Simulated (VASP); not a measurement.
# V2Mo (V2Mo in the C11b ordering) (I4/mmm) in VASP: single point with PBE

Aim: the single point of V2Mo (V2Mo in the C11b ordering) with PBE.

Everything below comes from runs of VASP 6.6.1. Logs are shortened: lines on timing, memory, paths and dates and some standing lists are left out, and cuts for length are marked.

## Step 1: The cell of the first run

It takes space group I4/mmm (No. 139, tetragonal). The conventional cell has a = 3.065 Å, b = 3.065 Å, c = 9.194 Å, α = 90.00°, β = 90.00°, γ = 90.00°. Within 3.5 Å of Mo (site symmetry 4/mmm) lie 10 V at 2.65 to 3.06 Å and 4 Mo at 3.06 Å. Within 3.5 Å of V (site symmetry 4mm) lie 5 Mo at 2.65 to 3.06 Å and 9 V at 2.65 to 3.06 Å.

## Step 2: Single point, PBE

Input file INCAR:

```
  PREC = Accurate
  ENCUT = 520
  EDIFF = 1E-6
  ISMEAR = 0
  SIGMA = 0.1
  LREAL = F
  LASPH = T
  NELM = 60
  ALGO = Fast
  ISIF = 2
  LWAVE = F
  LCHARG = F
  GGA = PE
  NBANDS = 27
```

Input file KPOINTS:

```
regular mesh
0
Gamma
  6 6 6
```

Input file POSCAR:

```
V2Mo
1.0
    3.0645600000      0.0000000000      0.0000000000
    0.0000000000      3.0645600000      0.0000000000
    1.5322800000      1.5322800000      4.5968500000
Mo V
1 2
Direct
    0.0000000000      0.0000000000      0.0000000000
    0.6666666700      0.6666666700      0.6666666700
    0.3333333300      0.3333333300      0.3333333300
```

Potentials or basis: VASP PAW PBE potentials, release 64 (Mo_sv, V_sv).

The run is started by

```bash
$ cat potpaw_PBE.64/Mo_sv/POTCAR potpaw_PBE.64/V_sv/POTCAR > POTCAR
$ mpirun -np 1 vasp_std > vasp.out
```

OUTCAR:

```text
PREC = Accurate
   ENCUT = 520
   EDIFF = 1E-6
   ISMEAR = 0
   LREAL = F
   LASPH = T
   NELM = 60
   ISIF = 2
   GGA = PE

 ion  position               nearest neighbor table
   1  0.000  0.000  0.000-   2 2.65   3 2.65   2 2.65   2 2.65   3 2.65   3 2.65   2 2.65   3 2.65
                             3 3.06   2 3.06
   2  0.667  0.667  0.667-   1 2.65   3 2.65   1 2.65   1 2.65   1 2.65   3 2.65   3 2.65   3 2.65
                             1 3.06
   3  0.333  0.333  0.333-   1 2.65   2 2.65   1 2.65   1 2.65   1 2.65   2 2.65   2 2.65   2 2.65
                             1 3.06

  LATTYP: Found a body centered tetragonal cell.
 ALAT       =     3.0645600000
 C/A-ratio  =     3.0000065262

  Lattice vectors:

 A1 = (   1.5322800000,  -1.5322800000,  -4.5968500000)
 A2 = (  -1.5322800000,   1.5322800000,  -4.5968500000)
 A3 = (   1.5322800000,   1.5322800000,   4.5968500000)

Analysis of symmetry for initial positions (statically):
=====================================================================
 Subroutine PRICEL returns:
 Original cell was already a primitive cell.

 Routine SETGRP: Setting up the symmetry group for a
 body centered tetragonal supercell.

 Subroutine GETGRP returns: Found 16 space group operations
 (whereof 16 operations were pure point group operations)
 out of a pool of 16 trial point group operations.

The static configuration has the point symmetry D_4h.

Analysis of symmetry for dynamics (positions and initial velocities):
=====================================================================
 Subroutine PRICEL returns:
 Original cell was already a primitive cell.

 Routine SETGRP: Setting up the symmetry group for a
 body centered tetragonal supercell.

 Subroutine GETGRP returns: Found 16 space group operations
 (whereof 16 operations were pure point group operations)
 out of a pool of 16 trial point group operations.

The dynamic configuration has the point symmetry D_4h.

 Subroutine INISYM returns: Found 16 space group operations
 (whereof 16 operations are pure point group operations),
 and found     1 'primitive' translations

----------------------------------------------------------------------------------------

                                     Primitive cell

  volume of cell :      43.1714

  direct lattice vectors                    reciprocal lattice vectors
     3.064560000  0.000000000  0.000000000     0.326311118  0.000000000 -0.108770136
[... 82 lines left out ...]
   ISPIN  =      1    spin polarized calculation?
   LNONCOLLINEAR =      F non collinear calculations
   LSORBIT =      F    spin-orbit coupling
   LASPH  =      T    aspherical Exc in radial PAW
   ENCUT  =  520.0 eV  38.22 Ry    6.18 a.u.   5.70  5.70  9.45*2*pi/ulx,y,z
   NELM   =     60;   NELMIN=  2; NELMDL= -5     # of ELM steps
   EDIFF  = 0.1E-05   stopping-criterion for ELM
   LREAL  =      F    real-space projection
   EDIFFG = 0.1E-04   stopping-criterion for IOM
   NSW    =      0    number of steps for IOM
   IBRION =     -1    ionic relax: 0-MD 1-quasi-New 2-CG
   NFREE  =      0    steps in history (QN), initial steepest desc. (CG)
   ISIF   =      2    stress and relaxation
   ISYM   =      2    0-nonsym 1-usesym 2-fastsym
   POTIM  = 0.5000    time-step for ionic-motion
   TEBEG  =    0.0;   TEEND  =   0.0 temperature during run
   PSTRESS=    0.0 pullay stress
   NELECT =      40.0000    total number of electrons
   NUPDOWN=      -1.0000    fix difference up-down
   EMIN   =  10.00;   EMAX   =-10.00  energy-range for DOS
   EFERMI =   0.00;   METHOD = LEGACY
   ISMEAR =     0;   SIGMA  =   0.10  broadening in eV -4-tet -1-fermi 0-gaus
   EFERMI_NEDOS =   21; number of points for ismear=-14 and -15
   IALGO  =     68    algorithm
   IMIX   =      4    mixing-type and parameters
     AMIX     =   0.40;   BMIX     =  1.00
     AMIX_MAG =   1.60;   BMIX_MAG =  1.00
  volume/ion in A,a.u.               =      14.39        97.11
  Fermi-wavevector in a.u.,A,eV,Ry     =   1.595987  3.015978 34.656405  2.547174
  Thomas-Fermi vector in A             =   2.693820
   LORBIT       =      0    0 simple, 1 ext, 2 COOP (PROOUT), +10 PAW based schemes
   GGA     = PE    functional components
   LHFCALC =     F    Hartree Fock is set to
   AEXX    =    0.0000 exact exchange contribution
   IVDW    =     0    specifies the selected vdW correction
   LEPSILON=     F    determine dielectric tensor
   LRPA    =     F    only Hartree local field effects (RPA)
 non-spin polarized calculation
 RMM-DIIS sequential band-by-band and
 Gauss-broadening in eV      SIGMA  =   0.10
  energy-cutoff  :      520.00
  volume of cell :       43.17
 maximum number of plane-waves:      1185
   NGX = 11   NGY = 11   NGZ = 19

 number of electron      40.0000005 magnetization

 Free energy of the ion-electron system (eV)
  ---------------------------------------------------
  ext. energy  EPLUGINS =         0.00000000
  ---------------------------------------------------
  free energy    TOTEN  =       -29.17458039 eV

  energy without entropy =      -29.15519222  energy(sigma->0) =      -29.16488631

 E-fermi :  10.3428     XC(G=0): -13.0000

 val. band max:       10.3041995075   @ k =  -0.3333   0.0000   0.3333
 cond. band min:      10.3463587946   @ k =   0.0000   0.0000   0.1667
 fundamental gap:      0.0421592872
 Fermi energy:        10.3427867795

 k-point     1 :       0.0000    0.0000    0.0000
  band No.  band energies     occupation
      1     -53.4292      2.00000
      2     -53.2892      2.00000
      3     -49.8245      2.00000
      4     -27.3539      2.00000
      5     -27.2744      2.00000
      6     -27.2744      2.00000
[... 709 lines left out ...]
     26      13.1982      0.00000
     27      13.7501      0.00000

 [... further k-points ...]
[... 5 lines left out ...]
  --------------------------------------------------------------------------------------
  -------------------------------------------------------------------------------------
  Total       -0.8816622     -0.8816622     -0.6564098      0.0000000      0.0000000      0.0000000
  in kB      -32.7202193    -32.7202193    -24.3606602      0.0000000      0.0000000      0.0000000
  external PRESSURE =     -29.9336996 kB  Pullay stress =       0.0000000 kB

 VOLUME and BASIS-vectors are now :
 -----------------------------------------------------------------------------
  energy-cutoff  :      520.00
  volume of cell :       43.17
      direct lattice vectors                 reciprocal lattice vectors
     3.064560000  0.000000000  0.000000000     0.326311118  0.000000000 -0.108770136
     0.000000000  3.064560000  0.000000000     0.000000000  0.326311118 -0.108770136
     1.532280000  1.532280000  4.596850000     0.000000000  0.000000000  0.217540272

 POSITION                                       TOTAL-FORCE (eV/Angst)
 -----------------------------------------------------------------------------------
      0.00000      0.00000      0.00000         0.000000      0.000000     -0.000000
      3.06456      3.06456      3.06457        -0.000000     -0.000000      0.079500
      1.53228      1.53228      1.53228         0.000000      0.000000     -0.079500
 -----------------------------------------------------------------------------------
    total drift:                                0.000000      0.000000      0.000000

  FREE ENERGIE OF THE ION-ELECTRON SYSTEM (eV)
  ---------------------------------------------------
  free  energy   TOTEN  =       -29.1745803869 eV

  energy  without entropy=      -29.1551922233  energy(sigma->0) =      -29.16488631
```

OSZICAR:

```text
N       E                     dE             d eps       ncg     rms          rms(c)
DAV:   1     0.532974832304E+03    0.53297E+03   -0.23546E+04  1620   0.167E+03
DAV:   2    -0.818747052335E+01   -0.54116E+03   -0.53167E+03  1638   0.546E+02
DAV:   3    -0.326355565590E+02   -0.24448E+02   -0.23424E+02  2043   0.120E+02
DAV:   4    -0.331629866789E+02   -0.52743E+00   -0.52311E+00  1897   0.165E+01
DAV:   5    -0.331697530811E+02   -0.67664E-02   -0.67544E-02  1931   0.200E+00    0.289E+01
RMM:   6    -0.331859700856E+02   -0.16217E-01   -0.30416E+01  1824   0.384E+01    0.168E+01
RMM:   7    -0.296630285154E+02    0.35229E+01   -0.10398E+01  1648   0.217E+01    0.769E+00
RMM:   8    -0.291689351863E+02    0.49409E+00   -0.18706E+00  1697   0.927E+00    0.189E+00
RMM:   9    -0.291803551873E+02   -0.11420E-01   -0.38131E-01  2035   0.279E+00    0.108E+00
RMM:  10    -0.291796892408E+02    0.66595E-03   -0.12608E-01  1964   0.152E+00    0.108E+00
RMM:  11    -0.291776811875E+02    0.20081E-02   -0.51013E-02  1854   0.154E+00    0.681E-01
RMM:  12    -0.291747551501E+02    0.29260E-02   -0.84025E-03  1985   0.522E-01    0.264E-01
RMM:  13    -0.291745892944E+02    0.16586E-03   -0.42944E-03  2014   0.337E-01    0.990E-02
RMM:  14    -0.291745600242E+02    0.29270E-04   -0.69281E-04  2025   0.156E-01    0.252E-02
RMM:  15    -0.291745798925E+02   -0.19868E-04   -0.23137E-04  2313   0.587E-02    0.833E-03
RMM:  16    -0.291745798715E+02    0.21082E-07   -0.19899E-05  1871   0.339E-02    0.120E-02
RMM:  17    -0.291745803869E+02   -0.51542E-06   -0.71152E-06  1619   0.175E-02
   1 F= -.29174580E+02 E0= -.29164886E+02  d E =-.193882E-01
```

Run time: 21 s. Hardware: 1 thread of Intel Xeon Platinum 8559C (Emerald Rapids), shared host; peak memory 0.17 GiB.

Results:

```yaml
Free_energy: -29.1746 eV
Pressure: -3.0 GPa
Largest_force: 0.080 eV/Å
Band_gap_on_the_k_mesh: zero (band 20 reaches 10.79 eV, above the bottom of band 21 at 9.74 eV)
```

Forces in eV/Å, atoms in the order of the input:
```
Mo   0.000  0.000  0.000
V    0.000  0.000  0.080
V    0.000  0.000 -0.080
```

Caveat: the k points lie up to 0.36 Å⁻¹ apart.
